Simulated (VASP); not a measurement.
# NbSeS in VASP: notebook

One slab, NbSeS, is run at these levels: PBE+D3(BJ); tasks: single point.

All numbers are computed with VASP 6.6.1; they aren't measurements. Logs are shortened: lines on timing, memory, paths and dates and some standing lists are left out, and cuts for length are marked.

### Step 1. The structure

The cell holds a slab with vacuum, 3 atoms: a = 3.377 Å, b = 3.377 Å, c = 32.000 Å, α = 90.00°, β = 90.00°, γ = 120.00°.

The cell was built by a generator and needn't be a form met in nature.

### Step 2. Single point, PBE+D3(BJ)

Input file INCAR:

```
PREC = Accurate ; ENCUT = 520
EDIFF = 1E-7 ; ISMEAR = 0
SIGMA = 0.1 ; LREAL = False
LASPH = True ; NELM = 100
ALGO = Fast ; ISIF = 2
LWAVE = False ; LCHARG = False
LDIPOL = True ; IDIPOL = 3
DIPOL = 0.5 0.5 0.500 ; GGA = PE
IVDW = 12 ; NBANDS = 20
```

Input file KPOINTS:

```
regular mesh
0
Gamma
  15 15 1
```

Input file POSCAR:

```
NbSeS
1.0
    3.3773690776      0.0000000000      0.0000000000
   -1.6886845388      2.9248874192      0.0000000000
    0.0000000000      0.0000000000     32.0000000000
Nb S Se
1 1 1
Direct
    0.0000000000      0.0000000000      0.5023659294
    0.3333333333      0.6666666667      0.5494843928
    0.3333333333      0.6666666667      0.4481496778
```

Potentials or basis: VASP PAW PBE potentials, release 64 (Nb_sv, S, Se).

Command:

```sh
$ cat potpaw_PBE.64/Nb_sv/POTCAR potpaw_PBE.64/S/POTCAR potpaw_PBE.64/Se/POTCAR > POTCAR
$ mpirun -np 1 vasp_std > vasp.out
```

OUTCAR:

```text
PREC = Accurate
   ENCUT = 520
   EDIFF = 1E-7
   ISMEAR = 0
   LREAL = False
   LASPH = True
   NELM = 100
   ISIF = 2
   GGA = PE
   IVDW = 12
 IVDW          = 12

 ion  position               nearest neighbor table
   1  0.000  0.000  0.502-   2 2.46   2 2.46   2 2.46   3 2.61   3 2.61   3 2.61
   2  0.333  0.667  0.549-   1 2.46   1 2.46   1 2.46
   3  0.333  0.667  0.448-   1 2.61   1 2.61   1 2.61

  LATTYP: Found a hexagonal cell.
 ALAT       =     3.3773690776
 C/A-ratio  =     9.4748306344

  Lattice vectors:

 A1 = (   3.3773690776,   0.0000000000,   0.0000000000)
 A2 = (  -1.6886845388,   2.9248874192,   0.0000000000)
 A3 = (   0.0000000000,   0.0000000000,  32.0000000000)

Analysis of symmetry for initial positions (statically):
=====================================================================
 Subroutine PRICEL returns:
 Original cell was already a primitive cell.

 Routine SETGRP: Setting up the symmetry group for a
 hexagonal supercell.

 Subroutine GETGRP returns: Found  6 space group operations
 (whereof  6 operations were pure point group operations)
 out of a pool of 24 trial point group operations.

The static configuration has the point symmetry C_3v.

Analysis of symmetry for dynamics (positions and initial velocities):
=====================================================================
 Subroutine PRICEL returns:
 Original cell was already a primitive cell.

 Routine SETGRP: Setting up the symmetry group for a
 hexagonal supercell.

 Subroutine GETGRP returns: Found  6 space group operations
 (whereof  6 operations were pure point group operations)
 out of a pool of 24 trial point group operations.

The dynamic configuration has the point symmetry C_3v.

 Subroutine INISYM returns: Found  6 space group operations
 (whereof  6 operations are pure point group operations),
 and found     1 'primitive' translations

----------------------------------------------------------------------------------------

                                     Primitive cell

  volume of cell :     316.1096

  direct lattice vectors                    reciprocal lattice vectors
     3.377369078  0.000000000  0.000000000     0.296088457  0.170946751  0.000000000
    -1.688684539  2.924887419  0.000000000     0.000000000  0.341893501  0.000000000
     0.000000000  0.000000000 32.000000000     0.000000000  0.000000000  0.031250000

  length of vectors
     3.377369078  3.377369078 32.000000000     0.341893501  0.341893501  0.031250000

  position of ions in fractional coordinates (direct lattice)
     0.000000000  0.000000000  0.502365929
     0.333333333  0.666666667  0.549484393
     0.333333333  0.666666667  0.448149678

  ion indices of the primitive-cell ions
   primitive index   ion index
                 1           1
                 2           2
                 3           3

----------------------------------------------------------------------------------------

 KPOINTS: regular mesh

Automatic generation of k-mesh.
 Grid dimensions read from file:
 generate k-points for:   15   15    1

 Generating k-lattice:

  Cartesian coordinates                     Fractional coordinates (reciprocal lattice)
     0.019739230  0.011396450  0.000000000     0.066666667  0.000000000  0.000000000
     0.000000000  0.022792900  0.000000000     0.000000000  0.066666667  0.000000000
     0.000000000  0.000000000  0.031250000     0.000000000  0.000000000  1.000000000

  Length of vectors
     0.022792900  0.022792900  0.031250000

  Shift w.r.t. Gamma in fractional coordinates (k-lattice)
     0.000000000  0.000000000  0.000000000

 Subroutine IBZKPT returns following result:
 ===========================================

 Found     27 irreducible k-points:

 Following reciprocal coordinates:
            Coordinates               Weight
  0.000000  0.000000  0.000000      1.000000
  0.066667  0.000000  0.000000      6.000000
  0.133333  0.000000  0.000000      6.000000
  0.200000  0.000000  0.000000      6.000000
  0.266667  0.000000  0.000000      6.000000
  0.333333  0.000000  0.000000      6.000000
[... 16 lines left out ...]
  0.333333  0.200000  0.000000     12.000000
  0.400000  0.200000  0.000000      6.000000
 [... further k-points ...]
   k-points           NKPTS =     27   k-points in BZ     NKDIM =     27   number of bands    NBANDS=     20
   number of dos      NEDOS =    301   number of ions     NIONS =      3
   total plane-waves  NPLWV = 188160
   dimension x,y,z NGX =    28 NGY =   28 NGZ =  240
   dimension x,y,z NGXF=    56 NGYF=   56 NGZF=  480
   ions per type =               1   1   1
   NGX,Y,Z   is equivalent  to a cutoff of  13.78, 13.78, 12.47 a.u.
   NGXF,Y,Z  is equivalent  to a cutoff of  27.57, 27.57, 24.94 a.u.
 SYSTEM =  unknown system
   PREC   = accura    normal or accurate (medium, high low for compatibility)
   ISTART =      0    job   : 0-new  1-cont  2-samecut
   ICHARG =      2    charge: 1-file 2-atom 10-const
   ISPIN  =      1    spin polarized calculation?
   LNONCOLLINEAR =      F non collinear calculations
   LSORBIT =      F    spin-orbit coupling
   LASPH  =      T    aspherical Exc in radial PAW
   ENCUT  =  520.0 eV  38.22 Ry    6.18 a.u.   6.28  6.28 59.50*2*pi/ulx,y,z
   NELM   =    100;   NELMIN=  2; NELMDL= -5     # of ELM steps
   EDIFF  = 0.1E-06   stopping-criterion for ELM
   LREAL  =      F    real-space projection
   EDIFFG = 0.1E-05   stopping-criterion for IOM
   NSW    =      0    number of steps for IOM
   IBRION =     -1    ionic relax: 0-MD 1-quasi-New 2-CG
   NFREE  =      0    steps in history (QN), initial steepest desc. (CG)
   ISIF   =      2    stress and relaxation
   ISYM   =      2    0-nonsym 1-usesym 2-fastsym
   POTIM  = 0.5000    time-step for ionic-motion
   TEBEG  =    0.0;   TEEND  =   0.0 temperature during run
   PSTRESS=    0.0 pullay stress
   NELECT =      25.0000    total number of electrons
   NUPDOWN=      -1.0000    fix difference up-down
   EMIN   =  10.00;   EMAX   =-10.00  energy-range for DOS
   EFERMI =   0.00;   METHOD = LEGACY
   ISMEAR =     0;   SIGMA  =   0.10  broadening in eV -4-tet -1-fermi 0-gaus
   EFERMI_NEDOS =   21; number of points for ismear=-14 and -15
   IALGO  =     68    algorithm
   IMIX   =      4    mixing-type and parameters
     AMIX     =   0.40;   BMIX     =  1.00
     AMIX_MAG =   1.60;   BMIX_MAG =  1.00
  volume/ion in A,a.u.               =     105.37       711.07
  Fermi-wavevector in a.u.,A,eV,Ry     =   0.702709  1.327928  6.718559  0.493800
  Thomas-Fermi vector in A             =   1.787482
   LORBIT       =      0    0 simple, 1 ext, 2 COOP (PROOUT), +10 PAW based schemes
   GGA     = PE    functional components
   LHFCALC =     F    Hartree Fock is set to
   AEXX    =    0.0000 exact exchange contribution
   IVDW    =    12    specifies the selected vdW correction
   LEPSILON=     F    determine dielectric tensor
   LRPA    =     F    only Hartree local field effects (RPA)
 non-spin polarized calculation
 RMM-DIIS sequential band-by-band and
 Gauss-broadening in eV      SIGMA  =   0.10
  energy-cutoff  :      520.00
  volume of cell :      316.11
 maximum number of plane-waves:      8549
 NGX is ok and might be reduce to    28
   NGX = 13   NGY = 13   NGZ =119

 number of electron      24.9999999 magnetization

 dipolmoment           0.000000      0.000000      0.012182 electrons x Angstroem

 Free energy of the ion-electron system (eV)
  ---------------------------------------------------
  ext. energy  EPLUGINS =         0.00000000
  ---------------------------------------------------
  free energy    TOTEN  =       -20.72130634 eV

  energy without entropy =      -20.70695140  energy(sigma->0) =      -20.71412887

 E-fermi :  -3.4377     XC(G=0):  -2.3639

 val. band max:       -3.4661430250   @ k =   0.2667   0.2000   0.0000
 cond. band min:      -3.3951276095   @ k =   0.2000   0.0667   0.0000
 fundamental gap:      0.0710154155
 Fermi energy:        -3.4376804045

 k-point     1 :       0.0000    0.0000    0.0000
  band No.  band energies     occupation
      1     -58.4081      2.00000
      2     -34.5034      2.00000
      3     -34.3463      2.00000
      4     -34.3463      2.00000
      5     -17.0731      2.00000
      6     -15.9275      2.00000
[... 12 lines left out ...]
     19       1.9768      0.00000
     20       2.1873      0.00000

 k-point     2 :       0.0667    0.0000    0.0000
  band No.  band energies     occupation
      1     -58.4068      2.00000
      2     -34.5003      2.00000
      3     -34.3609      2.00000
      4     -34.3495      2.00000
      5     -17.0180      2.00000
      6     -15.9064      2.00000
[... 12 lines left out ...]
     19       2.0888      0.00000
     20       2.3496      0.00000

 k-point     3 :       0.1333    0.0000    0.0000
  band No.  band energies     occupation
      1     -58.4031      2.00000
      2     -34.4916      2.00000
      3     -34.4020      2.00000
      4     -34.3587      2.00000
      5     -16.8586      2.00000
      6     -15.8456      2.00000
[... 12 lines left out ...]
     19       2.3614      0.00000
     20       2.6240      0.00000

 k-point     4 :       0.2000    0.0000    0.0000
  band No.  band energies     occupation
      1     -58.3977      2.00000
      2     -34.4792      2.00000
      3     -34.4615      2.00000
      4     -34.3722      2.00000
      5     -16.6129      2.00000
      6     -15.7525      2.00000
[... 429 lines left out ...]
 k-point    23 :       0.3333    0.2000    0.0000
  band No.  band energies     occupation
      1     -58.3768      2.00000
      2     -34.6309      2.00000
      3     -34.4836      2.00000
      4     -34.4284      2.00000
      5     -15.5087      2.00000
      6     -15.3116      2.00000
[... 12 lines left out ...]
     19       4.7271      0.00000
     20       5.1453      0.00000

 k-point    24 :       0.4000    0.2000    0.0000
  band No.  band energies     occupation
      1     -58.3758      2.00000
      2     -34.6374      2.00000
      3     -34.4910      2.00000
      4     -34.4259      2.00000
      5     -15.4495      2.00000
      6     -15.2794      2.00000
[... 12 lines left out ...]
     19       4.9396      0.00000
     20       5.3863      0.00000

 [... further k-points ...]

------------------------ aborting loop because EDIFF is reached ----------------------------------------

 vacuum level on the upper side and lower side of the slab       (xc-potential included)         0.103        -0.117

 Edisp (eV)   -0.96146

 E8    (eV) :    -0.4376

  FORCE on cell =-STRESS in cart. coord.  units (eV):
  Direction    XX          YY          ZZ          XY          YZ          ZX
  --------------------------------------------------------------------------------------
  -------------------------------------------------------------------------------------
  Total      -0.07590    -0.07590    -0.05946    -0.00000     0.00000    -0.00000
  in kB      -0.38469    -0.38469    -0.30139    -0.00000     0.00000    -0.00000
  external pressure =       -0.36 kB  Pullay stress =        0.00 kB

 VOLUME and BASIS-vectors are now :
 -----------------------------------------------------------------------------
  energy-cutoff  :      520.00
  volume of cell :      316.11
      direct lattice vectors                 reciprocal lattice vectors
     3.377369078  0.000000000  0.000000000     0.296088457  0.170946751  0.000000000
    -1.688684539  2.924887419  0.000000000     0.000000000  0.341893501  0.000000000
     0.000000000  0.000000000 32.000000000     0.000000000  0.000000000  0.031250000

 POSITION                                       TOTAL-FORCE (eV/Angst)
 -----------------------------------------------------------------------------------
      0.00000      0.00000     16.07571         0.000000     -0.000000      0.022899
     -0.00000      1.94992     17.58350        -0.000000      0.000000     -0.024097
     -0.00000      1.94992     14.34079         0.000000     -0.000000      0.001198
 -----------------------------------------------------------------------------------
    total drift:                                0.000000     -0.000000     -0.000001

  FREE ENERGIE OF THE ION-ELECTRON SYSTEM (eV)
  ---------------------------------------------------
  free  energy   TOTEN  =       -21.6827667585 eV

  energy  without entropy=      -21.6684118232  energy(sigma->0) =      -21.67558929

 vacuum level on the upper side and lower side of the slab         2.377         2.153
```

Wall time 5.3 min (1 thread of AMD EPYC 9R45 (Zen 5), shared host); peak memory 0.53 GiB.

What came out:

```
Free energy                : -21.6828 eV
Largest force              : 0.024 eV/Å
Band gap on the k mesh     : none (metal or under the smearing width)
Dispersion energy per atom : -0.320 eV
```

Forces on the atoms (eV/Å):
```
Nb   0.000  0.000  0.023
S    0.000  0.000 -0.024
Se   0.000  0.000  0.001
```

### Step 3. Single point, PBE+D3(BJ)

This run uses another cell than the first one, of 105.08 Å³/atom, 0.997 times its volume.

Input file INCAR:

```
ALGO = Fast
DIPOL = 0.5 0.5 0.500
EDIFF = 1E-6
ENCUT = 520
GGA = PE
IDIPOL = 3
ISIF = 2
ISMEAR = 0
IVDW = 12
LASPH = True
LCHARG = False
LDIPOL = True
LREAL = False
LWAVE = False
NBANDS = 20
NELM = 100
PREC = Accurate
SIGMA = 0.1
```

Input file KPOINTS:

```
k-points
0
Gamma
  15 15 1
```

Input file POSCAR:

```
NbSeS
1.0
    3.3726770339      0.0000000000      0.0000000000
   -1.6863385169      2.9208239901      0.0000000000
    0.0000000000      0.0000000000     32.0000000000
Nb S Se
1 1 1
Direct
    0.0000000000      0.0000000000      0.5023334765
    0.3333333333      0.6666666667      0.5496374218
    0.3333333333      0.6666666667      0.4480291017
```

Potentials or basis: VASP PAW PBE potentials, release 64 (Nb_sv, S, Se).

Command:

```sh
$ cat potpaw_PBE.64/Nb_sv/POTCAR potpaw_PBE.64/S/POTCAR potpaw_PBE.64/Se/POTCAR > POTCAR
$ mpirun -np 1 vasp_std > vasp.out
```

Wall time 4.5 min (1 thread of AMD EPYC 9R45 (Zen 5), shared host); peak memory 0.51 GiB.

The run converged. Its results:

| Property | Result |
| --- | --- |
| Free energy | -21.6825 eV |
| Largest force | 0.079 eV/Å |
| Band gap on the k mesh | none (metal or under the smearing width) |
| Dispersion energy per atom | -0.321 eV |

Forces on the atoms (eV/Å):
```
Nb   0.000  0.000  0.049
S    0.000  0.000 -0.079
Se   0.000  0.000  0.030
```

Levels at points of the mesh, in eV from the Fermi level:
```tsv
k point	band 10	band 11	band 12	band 13	band 14	band 15
(0.00, 0.00, 0.00)	-1.54	-0.81	-0.81	0.76	3.04	3.04
```
